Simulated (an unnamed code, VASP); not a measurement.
# Rh (linear Rh chain, spacing 3.025 A) in two plane-wave programs

Aim: how closely do two programs agree when they are given the same cell, functional and k mesh?

Calculated with the unnamed code; plane waves, with VASP 6.6.1 beside it; single point at LDA and single point at LDA, DFT+U.

### Step 1. The structure

The cell holds 2 atoms: 2 Rh. Its edges and angles: a = 12.000 Å, b = 12.000 Å, c = 6.050 Å, α = 90.0°, β = 90.0°, γ = 90.0°. It derives from Rh (linear Rh chain, spacing 3.025 A), repeated 1×1×2. Model lattice. Vacuum lies along a and b. The structure's axis is c.

### Step 2. The unnamed code: single point, LDA

The unnamed code runs on its default PAW (the set named soft_2) files.

With cell and atoms fixed, the geometry can't cause a difference; cores, projectors, grids and the points listed under the comparison can.

File input.yaml:

```yaml
crystal:
  lattice:
    - [12.0, 0.0, 0.0]
    - [0.0, 12.0, 0.0]
    - [0.0, 0.0, 6.05]
  atoms:
    - { symbol: Rh, position: [0.5, 0.5, 0.0], spin: 0.6 }
    - { symbol: Rh, position: [0.5, 0.5, 0.5], spin: 0.6 }
hamiltonian:
  xc: lda
  pseudopotentials: { kind: paw }
magnetization:
  spin_polarized: true
kpoints:
  mp_grid: { grid: [1, 1, 7] }
scf:
  occupations: { method: methfessel_paxton, width: 0.1 }
  n_extra_bands: 6
output:
  forces: true
  eigenvalues: true
```

The run is started by

```console
$ dft run input.yaml --threads 2 --pin off --max-ram 4608MiB --backend cpu --events-out ev --progress --plain --runs-dir out
```

Numbers of over 12 decimals in the logs are rounded to 6 here.

The log of the run:

```text
scf.n_extra_bands = 6 over 17 filled bands (N_el = 34.0): the run solves 23 bands
Engine: dft, aarch64-unknown-linux-gnu
Pseudopotentials: kind: paw
Pseudopotential: Rh, paw, valence charge 17, recommended cutoff 420 eV (normal), Rh.paw
Functional definition: SPW92
  exchange = slater_x
  correlation = pw_c
Crystal: 2 atoms, lattice volume = 871.200 Å³
Basis set: ecut = 420 eV, 17021 PW (Γ)
Bands: 23, of which v1, the nominal top of the filled ones, is band 17 counted from 1 (16 counted from 0)
Symmetry: 32 space group operations
Space group: P4/mmm (ITA 123), of the structure as read, at distance tolerance 9.6e-5 Å
Magnetic group: BNS 123.339 (UNI 999), of the structure as read, at distance tolerance 9.6e-5 Å
k-points: 4 of 7
Non-local potential: Rh, projectors of the file, l = 0: 3, l = 1: 2, l = 2: 2, l = 3: 1
PAW form: soft (Blöchl's): semilocal exchange-correlation on the pseudo side does not see the compensation charge
PAW frozen core: Rh, regenerated for the run's functional, and the local potential with it (the file was generated under x = pbe(κ = 0.804, μ = 0.219515), c = pbe(β = 0.066725))
PAW one-centre angular grid: Rh, 590 points (default); XC on 64 Gauss nodes
Initial density: superposition of atomic densities (neutral atoms: chi_scale 0, normalization atom)
Starting moments: Σ|m| = 1.2 μB on 2 of 2 sites
Initial wavefunctions: pseudopotential atomic-orbital guess
Functional: x = slater, c = lda
iter 1 solved again at ethr=5.54e-4 eV; its pass at ethr=3.10e-3 eV (dr2=1.88e-1 eV) is discarded
SCF iter   1: F=—  HF=-12546.046647 eV  |F-HF|=—  |Δ(HF+E_count)|=         —  Δρ=1.41e-2 (↑1.21e-2 ↓1.41e-2)  dr2=1.96e-1  dr2_m=1.32e0  M=3.784 μB ∫|m|=3.787 μB  β_m=0.30  ethr=5.54e-4  ⟨swp⟩=1.0  Hψ=1128  notcnv=0
Mixer restart at iter 1: flushing history
preconditioner: auto → LDOS  [metal: Δε(μ)=0.048 eV  Ē_g=3.323 eV  σ=0.100 eV  W_gap=0.26  n_scr=70 (ndim 8)  ℏωp=5.3 eV  f_vac=0.832  D(μ)=17.05/eV (n_scr^D=86)]
spin=Collinear: LDOS preconditioning applied to the charge; magnetization (m = ρ↑ − ρ↓) channel mixes plain (no charge-response kernel on spin).
SCF iter   2: F=—  HF=-12545.907195 eV  |F-HF|=—  |Δ(HF+E_count)|=   1.39e-1  Δρ=1.01e-2 (↑8.87e-3 ↓1.01e-2)  dr2=1.05e-1  dr2_m=6.85e-1  M=3.901 μB ∫|m|=3.904 μB  β_m=0.65  ethr=5.54e-4  ⟨swp⟩=1.5  Hψ=188  notcnv=0
SCF iter   3: F=—  HF=-12545.830606 eV  |F-HF|=—  |Δ(HF+E_count)|=   7.66e-2  Δρ=1.24e-3 (↑4.36e-4 ↓1.24e-3)  dr2=1.43e-2  dr2_m=4.59e-3  M=4.001 μB ∫|m|=4.004 μB  β_m=0.81  ethr=3.07e-4  ⟨swp⟩=2.0  Hψ=311  notcnv=0
SCF iter   4: F=—  HF=-12545.836229 eV  |F-HF|=—  |Δ(HF+E_count)|=   5.62e-3  Δρ=5.33e-4 (↑2.32e-4 ↓5.33e-4)  dr2=1.53e-3  dr2_m=8.98e-4  M=4.000 μB ∫|m|=4.004 μB  β_m=0.90  ethr=4.19e-5  ⟨swp⟩=2.0  Hψ=299  notcnv=0
SCF iter   5: F=—  HF=-12545.837881 eV  |F-HF|=—  |Δ(HF+E_count)|=   1.65e-3  Δρ=3.12e-4 (↑1.50e-4 ↓3.12e-4)  dr2=1.62e-3  dr2_m=1.43e-4  M=4.000 μB ∫|m|=4.004 μB  β_m=0.79  ethr=4.51e-6  ⟨swp⟩=2.1  Hψ=340  notcnv=0
SCF iter   6: F=—  HF=-12545.837493 eV  |F-HF|=—  |Δ(HF+E_count)|=   3.88e-4  Δρ=3.00e-5 (↑3.00e-5 ↓2.49e-5)  dr2=8.09e-6  dr2_m=3.59e-6  M=4.000 μB ∫|m|=4.004 μB  β_m=0.90  ethr=4.51e-6  ⟨swp⟩=2.2  Hψ=282  notcnv=0
SCF iter   7: F=—  HF=-12545.837531 eV  |F-HF|=—  |Δ(HF+E_count)|=   3.82e-5  Δρ=1.59e-5 (↑8.36e-6 ↓1.59e-5)  dr2=5.66e-6  dr2_m=1.91e-7  M=4.000 μB ∫|m|=4.004 μB  β_m=0.90  ethr=2.38e-8  ⟨swp⟩=2.0  Hψ=324  notcnv=0
SCF iter   8: F=—  HF=-12545.802015 eV  |F-HF|=—  |Δ(HF+E_count)|=         —  Δρ=1.04e-3 (↑3.94e-6 ↓1.04e-3)  dr2=2.71e-3  dr2_m=2.14e-3  M=3.998 μB ∫|m|=4.002 μB  β_m=0.90  ethr=1.66e-8  ⟨swp⟩=2.4  Hψ=255  notcnv=0
[...]
iteration 8: the input's own smearing fills from here on; a Gaussian of 0.1 eV has filled iterations ahead of it
[...]
SCF iter  10: F=—  HF=-12545.801462 eV  |F-HF|=—  |Δ(HF+E_count)|=   1.83e-4  S|Δr|=    0.00e0  Δρ=7.50e-5 (↑3.12e-5 ↓7.50e-5)  dr2=2.01e-5  dr2_m=1.63e-5  M=3.998 μB ∫|m|=4.002 μB  β_m=0.78  ethr=1.66e-8  ⟨swp⟩=3.1  Hψ=452  notcnv=0
SCF iter  11: F=—  HF=-12545.801511 eV  |F-HF|=—  |Δ(HF+E_count)|=   4.90e-5  S|Δr|=    0.00e0  Δρ=2.49e-5 (↑2.49e-5 ↓1.72e-5)  dr2=7.07e-6  dr2_m=2.39e-6  M=3.998 μB ∫|m|=4.002 μB  β_m=0.89  ethr=1.66e-8  ⟨swp⟩=2.0  Hψ=323  notcnv=0
SCF iter  12: F=—  HF=-12545.801517 eV  |F-HF|=—  |Δ(HF+E_count)|=   6.75e-6  S|Δr|=    0.00e0  Δρ=4.09e-5 (↑1.10e-5 ↓4.09e-5)  dr2=4.63e-6  dr2_m=3.13e-6  M=3.998 μB ∫|m|=4.002 μB  β_m=0.91  ethr=1.66e-8  ⟨swp⟩=2.5  Hψ=313  notcnv=0
SCF iter  13: F=—  HF=-12545.801521 eV  |F-HF|=—  |Δ(HF+E_count)|=   3.77e-6  S|Δr|=    0.00e0  Δρ=1.84e-5 (↑4.00e-6 ↓1.84e-5)  dr2=1.35e-6  dr2_m=5.74e-7  M=3.998 μB ∫|m|=4.002 μB  β_m=0.84  ethr=1.36e-8  ⟨swp⟩=1.6  Hψ=248  notcnv=0
SCF iter  14: F=—  HF=-12545.801522 eV  |F-HF|=—  |Δ(HF+E_count)|=   8.57e-7  S|Δr|=    0.00e0  Δρ=4.00e-6 (↑8.01e-7 ↓4.00e-6)  dr2=7.19e-8  dr2_m=2.56e-8  M=3.998 μB ∫|m|=4.002 μB  β_m=0.76  ethr=2.94e-10  ⟨swp⟩=4.8  Hψ=780  notcnv=0
iter 15 did not close the SCF: its close was put off for the exchange–correlation potential of the local minority spin (scf_convergence_deferred on its scf_iter line)
SCF iter  15: F=-12545.801522 eV  HF=-12545.801522 eV  |F-HF|=1.31e-10  |Δ(HF+E_count)|=   3.39e-8  S|Δr|=    0.00e0  Δρ=3.67e-7 (↑1.08e-7 ↓3.67e-7)  dr2=1.04e-9  dr2_m=2.06e-10  M=3.998 μB ∫|m|=4.002 μB  β_m=0.88  ethr=2.11e-10  ⟨swp⟩=4.0  Hψ=547  notcnv=0
iter 16 met the thresholds in force, and the SCF goes on: an eigenvalue changes by 1.13 meV, over its tolerance of 1.00 meV (output.eigenvalues, Limitations)
SCF iter  16: F=-12545.801522 eV  HF=-12545.801522 eV  |F-HF|=2.15e-10  |Δ(HF+E_count)|=   2.39e-7  S|Δr|=    0.00e0  Δρ=2.69e-7 (↑1.57e-8 ↓2.69e-7)  dr2=3.74e-10  dr2_m=1.43e-10  M=3.998 μB ∫|m|=4.002 μB  β_m=0.94  ethr=3.06e-12  ⟨swp⟩=1.6  Hψ=510  notcnv=0
SCF iter  17: F=-12545.801522 eV  HF=-12545.801522 eV  |F-HF|=3.64e-12  |Δ(HF+E_count)|=  1.82e-11  S|Δr|=    0.00e0  Δρ=4.48e-8 (↑6.65e-9 ↓4.48e-8)  dr2=8.67e-12  dr2_m=4.40e-12  M=3.998 μB ∫|m|=4.002 μB  ethr=1.10e-12  ⟨swp⟩=1.0  Hψ=420  notcnv=0
SCF 1 converged in 17 iterations: F = -12545.801522 eV  dr2 = 8.67e-12
  greatest PAW one-centre occupation: 1.000 electrons in one spin orbital (limit 2), on the Rh atom at site 1 (counted from 0), in its partial waves of l = 0
the search or the solves at the SCF's close seem to have found levels that the self-consistency loop had missed (the run counts 1). By its estimate they hold under 1e-12 electrons; where the run keeps them, the occupations were computed again with them
this state was not tested for a lower state beside it, because cold or Methfessel-Paxton smearing, or corrected tetrahedra, fill the levels in a way that the test cannot read (fill_not_monotonic; see scf.lower_state_search)
SCF converged after 17 iterations
an eigenvalue changed by more than its tolerance at an iteration that met the thresholds in force, so the SCF went on 1 time: the last check found none over its tolerance
Magnetization: 3.9981 μB (18.9991 up, 15.0009 down)
Absolute magnetization: 4.0017 μB (∫|ρ↑−ρ↓|, with the PAW one-centre terms)
Spin contamination: 0.0104 ħ² per cell (⟨S²⟩ above its minimum at these occupations)
Per-site moments (μB) at R_I (Å): [(1.693826, 1.2478125), (1.693826, 1.2478125)]
Free energy (F): -12545.801522 eV
Harris-Foulkes:  -12545.801522 eV  (|F-HF|=3.64e-12)
Internal energy: -12545.793497 eV  (E = F + TS)
E sigma→0 (E₀):  -12545.799516 eV
Entropy (-TS):   -0.008025 eV (-4.012 meV/atom)
Fermi energy:    -4.168627 eV
--- Per-component energies (eV) ---
  E_band       = -1007.763690
  E_kinetic    = 1140.826894
  E_local      = -12072.215855  (includes V_loc(G=0)·N_el)
  E_nonlocal   = 738.824978
  E_hartree    = 5141.072482
  E_xc         = -426.715594
  E_vxc        = -537.399994  (∫ρ·V_xc dr)
  E_paw        = -6935.475489  (= ΣΔE_a)
  E_vpaw       = -559.945988  (= ΣTr[D̂ρ^β])
  E_aug_tail   = 0.001569  (compensation charges beyond the density's cutoff)
  E_ewald      = -133.357447
  E_core_change = 1.244964  (= ΣΔE_core)
  E_smearing   = -0.008025  (= −TS)
  E_closure    = -0.000000  (closes the sum)
  Σ components = -12545.801522   (vs F -12545.801522, Δ=0.00e0)
--- Forces (eV/Å), atoms counted from 1 ---
  atom   1  Rh     0.00000000     0.00000000     0.00000000
  atom   2  Rh     0.00000000     0.00000000     0.00000000
  max |Σ_I F_I| component: 2.90e-28 eV/Å
--- Band table (eV; the first three rows and the last of 8) ---
  k-point 0 ↑: bands = [... 13 lower, -5.1722, -5.1721, -4.9781, -4.9012, -4.8275, -4.8275, -1.2198, -1.2198, ... 2 higher]
  k-point 1 ↑: bands = [... 13 lower, -5.1849, -5.1848, -4.9673, -4.9285, -4.9127, -4.9127, -1.9473, -1.0907, ... 2 higher]
  k-point 2 ↑: bands = [... 13 lower, -5.2201, -5.2200, -5.1742, -5.1310, -5.1310, -4.7723, -3.0841, -0.7320, ... 2 higher]
  k-point 3 ↓: bands = [... 13 lower, -4.3781, -4.2877, -4.2877, -4.2255, -4.2255, -3.7827, -3.3668, 0.1849, ... 2 higher]
```

Wall time 26 s (2 threads of Arm Neoverse N1, shared host); peak memory 0.8 GiB; 49 s of CPU time.

Reading the cycles: dr2 is the Hartree energy of the density residual (eV), the measure of convergence; HF is the Harris–Foulkes estimate of the energy, which meets the free energy F at convergence.

### Step 3. VASP: single point, LDA

The same cell, functional (in two slightly different forms), mesh and smearing now go to VASP, with its own data sets and cutoff.

Lines of VASP's logs that name or quote its potential files are left out.

File INCAR:

```
SYSTEM = Rh
PREC = Normal
ENCUT = 350
EDIFF = 1E-06
NELM = 150
ISMEAR = 1
SIGMA = 0.1
LREAL = .FALSE.
ALGO = Normal
GGA = CA
NBANDS = 24
ISPIN = 2
MAGMOM = 0.6 0.6
LASPH = .TRUE.
LMAXMIX = 4
LORBIT = 11
LWAVE = .FALSE.
LCHARG = .FALSE.
NCORE = 2
AMIX = 0.2
BMIX = 1E-04
AMIX_MAG = 0.8
BMIX_MAG = 1E-04
NEDOS = 1200
```

File POSCAR:

```
Rh
1.0
   12.0000000000      0.0000000000      0.0000000000
    0.0000000000     12.0000000000      0.0000000000
    0.0000000000      0.0000000000      6.0500000000
Rh
2
Direct
    0.5000000000      0.5000000000      0.0000000000
    0.5000000000      0.5000000000      0.5000000000
```

File KPOINTS:

```
Automatic mesh
0
Gamma
1 1 7
0 0 0
```

PAW data sets: Rh_pv (LDA family, release 64).

The run is started by

```console
$ mpirun -np 2 vasp_std
```

The log of the run:

```text
[banner, memory and clock lines left out]
running    2 mpi-ranks, on    1 nodes
 distrk:  each k-point on    2 cores,    1 groups
 distr:  one band on    2 cores,    1 groups

 POSCAR found type information on POSCAR Rh
 POSCAR found :  1 types and       2 ions
 LDA part: xc-table for (Slater(with rela. corr.)+CA(PZ))
 , standard interpolation
 POSCAR, INCAR and KPOINTS ok, starting setup
 FFT: planning ... GRIDC
 FFT: planning ... GRID_SOFT
 FFT: planning ... GRID
 WAVECAR not read
 entering main loop
       N       E                     dE             d eps       ncg     rms          rms(c)
DAV:   1     0.139694593414E+03    0.13969E+03   -0.11663E+04   512   0.583E+02
DAV:   2     0.177063870702E+02   -0.12199E+03   -0.11303E+03   632   0.148E+02
DAV:   3    -0.512265052417E+01   -0.22829E+02   -0.20614E+02   480   0.468E+01
DAV:   4    -0.576857559277E+01   -0.64593E+00   -0.63324E+00   384   0.893E+00
DAV:   5    -0.578229819560E+01   -0.13723E-01   -0.13705E-01   528   0.139E+00    0.520E+00
DAV:   6    -0.564653036934E+01    0.13577E+00   -0.10581E+00   384   0.411E+00    0.515E+00
DAV:   7    -0.577828264793E+01   -0.13175E+00   -0.38068E-02   400   0.118E+00    0.428E+00
DAV:   8    -0.588794605233E+01   -0.10966E+00   -0.41775E-01   384   0.359E+00    0.210E+00
DAV:   9    -0.588820747044E+01   -0.26142E-03   -0.19742E-02   384   0.805E-01    0.112E+00
DAV:  10    -0.589054841143E+01   -0.23409E-02   -0.52982E-03   400   0.253E-01    0.450E-01
DAV:  11    -0.588985430098E+01    0.69411E-03   -0.24309E-03   408   0.275E-01    0.282E-01
DAV:  12    -0.589024770764E+01   -0.39341E-03   -0.66318E-05   408   0.485E-02    0.138E-01
DAV:  13    -0.589022404067E+01    0.23667E-04   -0.97059E-05   416   0.463E-02    0.625E-02
DAV:  14    -0.589026828326E+01   -0.44243E-04   -0.15932E-05   400   0.254E-02    0.389E-02
DAV:  15    -0.589026990235E+01   -0.16191E-05   -0.33577E-06   376   0.116E-02    0.209E-02
DAV:  16    -0.589025905161E+01    0.10851E-04   -0.15316E-07   256   0.270E-03    0.195E-02
DAV:  17    -0.589026612596E+01   -0.70744E-05   -0.19903E-06   272   0.420E-03    0.164E-02
DAV:  18    -0.589026287977E+01    0.32462E-05   -0.29384E-06   328   0.112E-02    0.139E-02
DAV:  19    -0.589027090617E+01   -0.80264E-05   -0.17656E-06   288   0.936E-03    0.505E-03
DAV:  20    -0.589026481155E+01    0.60946E-05   -0.51412E-06   256   0.609E-03    0.218E-03
DAV:  21    -0.589027138802E+01   -0.65765E-05   -0.17498E-07   256   0.300E-03    0.105E-03
DAV:  22    -0.589027301780E+01   -0.16298E-05   -0.30189E-08   304   0.118E-03    0.519E-04
DAV:  23    -0.589027318012E+01   -0.16233E-06   -0.89827E-09   272   0.641E-04
   1 F= -.58902732E+01 E0= -.58873424E+01  d E =-.879237E-02  mag=     4.0003
```

OUTCAR, selected parts (step 3):

```text
ion  position               nearest neighbor table
   1  0.500  0.500  0.000-   2 3.02   2 3.02
   2  0.500  0.500  0.500-   1 3.02   1 3.02

  LATTYP: Found a simple tetragonal cell.
 ALAT       =    12.0000000000
 C/A-ratio  =     0.5041666667

 Subroutine GETGRP returns: Found 16 space group operations
 (whereof 16 operations were pure point group operations)

The static configuration has the point symmetry D_4h.

 Found      4 irreducible k-points:

   k-points           NKPTS =      4   k-points in BZ     NKDIM =      4   number of bands    NBANDS=     24

   dimension x,y,z NGX =    56 NGY =   56 NGZ =   28
   dimension x,y,z NGXF=   112 NGYF=  112 NGZF=   56

   ENCUT  =  350.0 eV  25.72 Ry    5.07 a.u.  18.31 18.31  9.23*2*pi/ulx,y,z

   NELECT =      30.0000    total number of electrons

 k-points in reciprocal lattice and weights: Automatic mesh
   0.00000000  0.00000000  0.00000000       0.143
   0.00000000  0.00000000  0.14285714       0.286
   0.00000000  0.00000000  0.28571429       0.286
   0.00000000  0.00000000  0.42857143       0.286

 average (electrostatic) potential at core
       1 -85.7227       2 -85.7227

 E-fermi :  -4.5253

 spin component 1
 k-point     1 :       0.0000    0.0000    0.0000
  band No.  band energies     occupation
    ...
     13      -5.4765      1.00000
     14      -5.2852      1.00000
     15      -5.2123      1.00000
     16      -5.1399      1.00000
     17      -5.1399      1.00000
     18      -1.5413      0.00000
     19      -1.5413      0.00000
     20      -1.3047      0.00000
     21      -0.2341      0.00000
     22       0.2844      0.00000
    ...

 k-point     2 :       0.0000    0.0000    0.1429
  band No.  band energies     occupation
    ...
     13      -5.4892      1.00000
     14      -5.2793      1.00000
     15      -5.2355      1.00000
     16      -5.2256      1.00000
     17      -5.2256      1.00000
     18      -2.2635      0.00000
     19      -1.4120      0.00000
     20      -1.4120      0.00000
     21       0.3663      0.00000
     22       0.8861      0.00000
    ...

 k-point     3 :       0.0000    0.0000    0.2857
  band No.  band energies     occupation
    ...
     13      -5.5246      1.00000
     14      -5.4887      1.00000
     15      -5.4446      1.00000
     16      -5.4446      1.00000
     17      -5.0791      1.00000
     18      -3.3965     -0.00000
     19      -1.0528      0.00000
     20      -1.0528      0.00000
     21       0.6123      0.00000
     22       0.9430      0.00000
    ...

 k-point     4 :       0.0000    0.0000    0.4286
  band No.  band energies     occupation
    ...
     13      -5.6318      1.00000
     14      -5.6309      1.00000
     15      -5.5762      1.00000
     16      -5.5752      1.00000
     17      -4.7822      1.00085
     18      -4.2529     -0.00040
     19      -0.5166      0.00000
     20      -0.5166      0.00000
     21       0.1582      0.00000
     22       0.1582      0.00000
    ...

 spin component 2
 k-point     1 :       0.0000    0.0000    0.0000
  band No.  band energies     occupation
    ...
      8      -5.4650      1.00000
      9      -5.4650      1.00000
     10      -4.7509      1.00322
     11      -4.7504      1.00328
     12      -4.5483      0.68864
     13      -4.4712      0.10807
     14      -4.4706      0.10496
     15      -4.1144     -0.00000
     16      -4.0891     -0.00000
     17      -4.0891     -0.00000
    ...

 k-point     2 :       0.0000    0.0000    0.1429
  band No.  band energies     occupation
    ...
      7      -6.4423      1.00000
      8      -5.4138      1.00000
      9      -5.4138      1.00000
     10      -4.7374      1.00530
     11      -4.7369      1.00540
     12      -4.5045      0.32811
     13      -4.4854      0.19008
     14      -4.4848      0.18630
     15      -4.1887     -0.00001
     16      -4.1887     -0.00001
    ...

  Total       -0.4029001     -0.4029001    -12.3135935      0.0000000      0.0000000      0.0000000
  in kB       -0.7409520     -0.7409520    -22.6452712      0.0000000      0.0000000      0.0000000
  external PRESSURE =      -8.0423917 kB  Pullay stress =       0.0000000 kB

  energy-cutoff  :      350.00
  volume of cell :      871.20
      direct lattice vectors                 reciprocal lattice vectors
    12.000000000  0.000000000  0.000000000     0.083333333  0.000000000  0.000000000
     0.000000000 12.000000000  0.000000000     0.000000000  0.083333333  0.000000000
     0.000000000  0.000000000  6.050000000     0.000000000  0.000000000  0.165289256

 POSITION                                       TOTAL-FORCE (eV/Angst)
 -----------------------------------------------------------------------------------
      6.00000      6.00000      0.00000        -0.000000     -0.000000      0.000000
      6.00000      6.00000      3.02500         0.000000      0.000000     -0.000000
 -----------------------------------------------------------------------------------
    total drift:                                0.000000      0.000000      0.000000

  FREE ENERGIE OF THE ION-ELECTRON SYSTEM (eV)
  ---------------------------------------------------
  free  energy   TOTEN  =        -5.8902731801 eV

  energy  without entropy=       -5.8814808105  energy(sigma->0) =       -5.88734239

 total charge
# of ion       s       p       d       tot
------------------------------------------
    1        0.238   5.999   7.192  13.428
    2        0.238   5.999   7.192  13.428
--------------------------------------------------
tot          0.476  11.998  14.383  26.857

 magnetization (x)
# of ion       s       p       d       tot
------------------------------------------
    1        0.105   0.003   1.567   1.675
    2        0.105   0.003   1.567   1.675
--------------------------------------------------
tot          0.210   0.006   3.135   3.350

[... 2 further parts left out ...]
```

[end of part 1 of 2]

[Lines on the potential files, build, host, timing and source positions are cut from VASP's logs without a mark.]

[Logs are printed without paths, hosts, clocks, repeated set-up lines and the standing remarks that a program may print on its own settings, such as how far it seeks lower states.]

[Hosts, paths, dates, database ids (printed as entryN), source tags and the programs' standing remarks are cut or masked in the printed files.]
